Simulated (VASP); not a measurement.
Calculation: PBE GGA with spin-orbit coupling, VASP's PBE PAW potentials (set 64) (plane waves; VASP 6.6.1).

A VASP calculation is set up with these files.

### INCAR
```
! general
SYSTEM         =  BaSnS3
PREC           =  Accurate
ENCUT          =  300
LREAL          =  .False.
LASPH          =  .True.

! electronic loop
EDIFF          =  1E-6
NELM           =  100
ALGO           =  Normal
LMAXMIX        =  4

! smearing
ISMEAR         =  -1
SIGMA          =  0.1

! functional
GGA            =  PE
GGA_COMPAT     =  .False.

! spin
MAGMOM         =  0.0 0.0 0.0 0.0 0.0 0.0 0.0 0.0 0.0 0.0 0.0 0.0 0.0 0.0 0.0
LSORBIT        =  .True.
LNONCOLLINEAR  =  .True.

! ions
ISIF           =  2

! output
LWAVE          =  .False.
LCHARG         =  .False.
LORBIT         =  11
```

KPOINTS:
```
Automatic mesh
0
Gamma
5 5 5
0 0 0
```

**POSCAR**
```
BaSnS3
4.9080730
  1.0000000000   0.0000000000   0.0000000000
  0.0000000000   1.0000000000   0.0000000000
  0.0000000000   0.0000000000   1.0000000000
Ba Sn S
1 1 3
Direct
  0.0000000000   0.0000000000   0.0000000000
  0.5000000000   0.5000000000   0.5000000000
  0.0000000000   0.5000000000   0.5000000000
  0.5000000000   0.5000000000   0.0000000000
  0.5000000000   0.0000000000   0.5000000000
```

POTCAR, in this order: Ba_sv Sn_d S (PBE.64 set). Program: vasp_ncl.

Output of the run:

**OSZICAR**
```
       N       E                     dE             d eps       ncg     rms          rms(c)
DAV:   1     0.352262709424E+03    0.35226E+03   -0.13635E+04  1000   0.127E+03
DAV:   2     0.309318346010E+02   -0.32133E+03   -0.31090E+03  1104   0.349E+02
DAV:   3    -0.208088492114E+02   -0.51741E+02   -0.50614E+02  1310   0.150E+02
DAV:   4    -0.236042768542E+02   -0.27954E+01   -0.27632E+01  1310   0.366E+01
DAV:   5    -0.237486348905E+02   -0.14436E+00   -0.14424E+00  1620   0.723E+00    0.107E+01
DAV:   6    -0.227596675084E+02    0.98897E+00   -0.23822E+00  1384   0.152E+01    0.759E+00
DAV:   7    -0.227423107749E+02    0.17357E-01   -0.53080E-01  1352   0.409E+00    0.359E+00
DAV:   8    -0.227437740767E+02   -0.14633E-02   -0.78596E-02  1368   0.277E+00    0.120E+00
DAV:   9    -0.227435441034E+02    0.22997E-03   -0.38226E-03  1400   0.631E-01    0.204E-01
DAV:  10    -0.227433724315E+02    0.17167E-03   -0.44483E-03  1390   0.741E-01    0.903E-02
DAV:  11    -0.227433319811E+02    0.40450E-04   -0.79542E-04  1352   0.225E-01    0.727E-02
DAV:  12    -0.227433553231E+02   -0.23342E-04   -0.51854E-05  1286   0.540E-02    0.147E-02
DAV:  13    -0.227433560269E+02   -0.70382E-06   -0.72372E-06  1304   0.356E-02
   1 F= -.22743356E+02 E0= -.22703690E+02  d E =-.793318E-01  mag=     0.0000     0.0000     0.0000
```

**OUTCAR**
```
------------------------ aborting loop because EDIFF is reached ----------------------------------------
  FORCE on cell =-STRESS in cart. coord.  units (eV):
  Direction    XX          YY          ZZ          XY          YZ          ZX
  --------------------------------------------------------------------------------------
  Total        5.8787988      5.8787988      5.8787988     -0.0000000     -0.0000000      0.0000000
  in kB       79.6647390     79.6647390     79.6647390     -0.0000000     -0.0000000      0.0000000
  external PRESSURE =      79.6647390 kB  Pullay stress =       0.0000000 kB
  volume of cell :      118.23
      direct lattice vectors                 reciprocal lattice vectors
     4.908073000  0.000000000  0.000000000     0.203745951  0.000000000  0.000000000
     0.000000000  4.908073000  0.000000000     0.000000000  0.203745951  0.000000000
     0.000000000  0.000000000  4.908073000     0.000000000  0.000000000  0.203745951
 POSITION                                       TOTAL-FORCE (eV/Angst)
 -----------------------------------------------------------------------------------
      0.00000      0.00000      0.00000         0.000000      0.000000      0.000000
      2.45404      2.45404      2.45404         0.000000      0.000000      0.000000
      0.00000      2.45404      2.45404         0.000000      0.000000      0.000000
      2.45404      2.45404      0.00000         0.000000      0.000000      0.000000
      2.45404      0.00000      2.45404         0.000000      0.000000      0.000000
 -----------------------------------------------------------------------------------
    total drift:                                0.000000      0.000000      0.000000
  FREE ENERGIE OF THE ION-ELECTRON SYSTEM (eV)
  ---------------------------------------------------
  free  energy   TOTEN  =       -22.7433560269 eV

  energy  without entropy=      -22.6640242202  energy(sigma->0) =      -22.70369012

 total charge

# of ion       s       p       d       tot
------------------------------------------
    1        1.994   5.608   0.218   7.819
    2        1.089   1.085  10.193  12.368
    3        1.345   2.432   0.000   3.777
    4        1.345   2.432   0.000   3.777
    5        1.345   2.432   0.000   3.777
--------------------------------------------------
tot          7.117  13.989  10.411  31.517

 magnetization (x)

# of ion       s       p       d       tot
------------------------------------------
    1        0.000   0.000   0.000   0.000
    2       -0.000  -0.000  -0.000  -0.000
    3       -0.000   0.000   0.000   0.000
    4       -0.000  -0.000   0.000  -0.000
    5       -0.000  -0.000   0.000  -0.000
--------------------------------------------------
tot         -0.000  -0.000  -0.000  -0.000

 magnetization (y)

# of ion       s       p       d       tot
------------------------------------------
    1        0.000  -0.000  -0.000   0.000
    2       -0.000   0.000   0.000  -0.000
    3        0.000   0.000   0.000   0.000
    4        0.000   0.000   0.000   0.000
    5        0.000   0.000   0.000   0.000
--------------------------------------------------
tot          0.000   0.000   0.000   0.000

 magnetization (z)

# of ion       s       p       d       tot
------------------------------------------
    1        0.000   0.000   0.000   0.000
    2       -0.000  -0.000  -0.000  -0.000
    3       -0.000  -0.000   0.000  -0.000
    4        0.000  -0.000   0.000  -0.000
    5        0.000   0.000   0.000   0.000
--------------------------------------------------
tot         -0.000  -0.000  -0.000  -0.000

 Ion:    1  E_soc:     -0.3866231

 Ion:    2  E_soc:     -0.0856763

 Ion:    3  E_soc:     -0.0022545

 Ion:    4  E_soc:     -0.0022545

 Ion:    5  E_soc:     -0.0022545
```
(Selected blocks of OUTCAR.)

**OUTCAR**
```
 val. band max:        4.7118993955   @ k =   0.2000   0.2000   0.2000

 cond. band min:       4.7779323119   @ k =   0.4000   0.4000   0.4000


 Fermi energy:         4.7263035386

 k-point     1 :       0.0000    0.0000    0.0000
  band No.  band energies     occupation
      1     -22.1867      1.00000
      2     -22.1867      1.00000
      3     -17.2708      1.00000
      4     -17.2708      1.00000
      5     -17.2708      1.00000
      6     -17.2708      1.00000
      7     -16.2731      1.00000
      8     -16.2731      1.00000
      9     -16.2731      1.00000
     10     -16.2731      1.00000
     11     -16.1584      1.00000
     12     -16.1584      1.00000
     13      -9.1835      1.00000
     14      -9.1835      1.00000
     15      -8.6841      1.00000
     16      -8.6841      1.00000
     17      -6.7560      1.00000
     18      -6.7560      1.00000
     19      -6.7560      1.00000
     20      -6.7560      1.00000
     21      -6.2543      1.00000
     22      -6.2543      1.00000
     23      -6.2543      1.00000
     24      -6.2543      1.00000
     25      -0.6645      1.00000
     26      -0.6645      1.00000
     27      -0.4222      1.00000
     28      -0.4222      1.00000
     29      -0.4222      1.00000
     30      -0.4222      1.00000
     31       1.9563      1.00000
     32       1.9563      1.00000
     33       3.5996      0.99999
     34       3.5996      0.99999
     35       3.5996      0.99999
     36       3.5996      0.99999
     37       3.6394      0.99998
     38       3.6394      0.99998
     39       3.9749      0.99945
     40       3.9749      0.99945
     41       4.1556      0.99669
     42       4.1556      0.99669
     43       4.1556      0.99669
     44       4.1556      0.99669
     45       7.7265      0.00000
     46       7.7265      0.00000
     47       7.7265      0.00000
     48       7.7265      0.00000
     49       8.3764      0.00000
     50       8.3852      0.00000

...
```

The run is metallic: 44 bands are filled at Γ for 42 electrons. The printed "val. band max" and "cond. band min" are only the mesh levels next to the Fermi energy, and their difference is no band gap.

At this cut-off the stress carries a Pulay error, which pulls relaxed volumes low.

The structure was generated: BaSnS3 was put into an ordered model structure (Pm-3m), which need not be its known phase. The cell was not relaxed at this level. The run is one of a series of settings (GGA_COMPAT = .FALSE., LNONCOLLINEAR = .TRUE., LSORBIT = .TRUE., MAGMOM = 0.0 0.0 0.0 0.0 0.0 0.0 0.0 0.0 0.0 0.0 0.0 0.0 0.0 0.0 0.0, program vasp_ncl against the base run), some of them coarse on purpose.
